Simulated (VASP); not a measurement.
Calculation: RPBE GGA, VASP's PBE PAW potentials (set 64) (plane waves; VASP).

VASP input:

**POSCAR**
```
TiN
2.1378850
  0.0000000000   0.9999998091   0.9999998091
  0.9999998091   0.0000000000   0.9999998091
  0.9999998091   0.9999998091   0.0000000000
Ti N
1 1
Cartesian
  0.0000000000   0.0000000000   0.0000000000
  0.9999998091   0.9999998091   0.9999998091
```

**KPOINTS**
```
kpoints
0
G
  15 15 15
0 0 0
```

**INCAR**
```
SYSTEM = TiN
PREC = Accurate
ENCUT = 520
EDIFF = 1E-7
NELM = 100
ALGO = Normal
LREAL = .FALSE.
LASPH = .TRUE.
ISMEAR = 1
SIGMA = 0.1
GGA = RP
LMAXMIX = 4
LWAVE = .FALSE.
LCHARG = .FALSE.
ISIF = 2
```

POTCAR, in this order: Ti_sv N (PBE.64 set). Program: vasp_std.

The resulting files:

### OSZICAR
```
       N       E                     dE             d eps       ncg     rms          rms(c)
DAV:   1     0.144338590092E+03    0.14434E+03   -0.88170E+03  2888   0.167E+03
DAV:   2    -0.106749040907E+02   -0.15501E+03   -0.14880E+03  3048   0.419E+02
DAV:   3    -0.232077823708E+02   -0.12533E+02   -0.12245E+02  3540   0.118E+02
DAV:   4    -0.238091564283E+02   -0.60137E+00   -0.59014E+00  3980   0.244E+01
DAV:   5    -0.238249263486E+02   -0.15770E-01   -0.15769E-01  3780   0.359E+00    0.177E+01
DAV:   6    -0.189805144594E+02    0.48444E+01   -0.31917E+01  3528   0.703E+01    0.656E+00
DAV:   7    -0.187039707337E+02    0.27654E+00   -0.34598E+00  3456   0.235E+01    0.456E+00
DAV:   8    -0.187544118865E+02   -0.50441E-01   -0.98550E-01  3184   0.144E+01    0.302E+00
DAV:   9    -0.186809627380E+02    0.73449E-01   -0.19477E-01  3164   0.673E+00    0.109E+00
DAV:  10    -0.186763690912E+02    0.45936E-02   -0.70209E-02  3220   0.391E+00    0.470E-01
DAV:  11    -0.186751693002E+02    0.11998E-02   -0.62177E-03  3328   0.110E+00    0.133E-01
DAV:  12    -0.186750716207E+02    0.97680E-04   -0.95280E-04  3952   0.481E-01    0.355E-02
DAV:  13    -0.186750691340E+02    0.24867E-05   -0.12618E-04  3692   0.158E-01    0.152E-02
DAV:  14    -0.186750680512E+02    0.10828E-05   -0.82358E-06  3284   0.389E-02    0.245E-03
DAV:  15    -0.186750681348E+02   -0.83668E-07   -0.10037E-06  3712   0.118E-02    0.149E-03
DAV:  16    -0.186750681114E+02    0.23461E-07   -0.65570E-08  1640   0.284E-03
   1 F= -.18675068E+02 E0= -.18675188E+02  d E =0.361046E-03
```

OUTCAR:
```
------------------------ aborting loop because EDIFF is reached ----------------------------------------
  FORCE on cell =-STRESS in cart. coord.  units (eV):
  Direction    XX          YY          ZZ          XY          YZ          ZX
  --------------------------------------------------------------------------------------
  Total        0.0162066      0.0162066      0.0162066      0.0000000      0.0000000      0.0000000
  in kB        1.3286750      1.3286750      1.3286750      0.0000000      0.0000000      0.0000000
  external PRESSURE =       1.3286750 kB  Pullay stress =       0.0000000 kB
  volume of cell :       19.54
      direct lattice vectors                 reciprocal lattice vectors
     0.000000000  2.137884592  2.137884592    -0.233876048  0.233876048  0.233876048
     2.137884592  0.000000000  2.137884592     0.233876048 -0.233876048  0.233876048
     2.137884592  2.137884592  0.000000000     0.233876048  0.233876048 -0.233876048
 POSITION                                       TOTAL-FORCE (eV/Angst)
 -----------------------------------------------------------------------------------
      0.00000      0.00000      0.00000         0.000000     -0.000000     -0.000000
      2.13788      2.13788      2.13788        -0.000000      0.000000      0.000000
 -----------------------------------------------------------------------------------
    total drift:                                0.000000     -0.000000     -0.000000
  FREE ENERGIE OF THE ION-ELECTRON SYSTEM (eV)
  ---------------------------------------------------
  free  energy   TOTEN  =       -18.6750681114 eV

  energy  without entropy=      -18.6754291571  energy(sigma->0) =      -18.67518846
```
(Selected blocks of OUTCAR.)

The compound is TiN in the rock salt structure. It was relaxed first. The electron count is odd and the run is not spin-polarised, which forces a metal.
